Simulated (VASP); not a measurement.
Consider the following.

```yaml
crystal:
  lattice:
    - [2.75845, 0.00000, 0.00000]
    - [0.00000, 2.75845, 0.00000]
    - [0.00000, 0.00000, 2.75845]
  atoms:
    - { symbol: Fe, position: [0.00000, 0.00000, 0.00000] }
    - { symbol: Co, position: [0.50000, 0.50000, 0.50000] }
```

Calculation: LDA (Ceperley-Alder, Perdew-Zunger), VASP's LDA PAW potentials (set 64) (plane waves; VASP). Run with 400 eV cut-off, 15×15×15 Γ-centred mesh, tetrahedra with Blöchl corrections, potentials Fe Co.

The run has a spin-polarised start.

### Question
Estimate the cell moment, energy per atom (σ→0), band gap (on the k-mesh) with the smallest direct gap where there is one.

### Answer

```json
{
 "band gap (on the k-mesh)": "none (metal, semimetal or under 0.01 eV)",
 "cell_moment": "4.26 μB",
 "energy per atom (σ→0)": "-8.639 eV/atom"
}
```

### Question
Give the moment on each site (PAW-sphere projection).

### Answer

| site | moment (μB) |
|---|---|
| Fe1 | 2.53 |
| Co2 | 1.68 |

The absolute energy has meaning only against runs of the same code, potentials and settings.

The structure comes from a computed database's FeCo entry (Pm-3m); how it stands against other phases isn't given here. It was relaxed first, which changed the volume by -8 %.
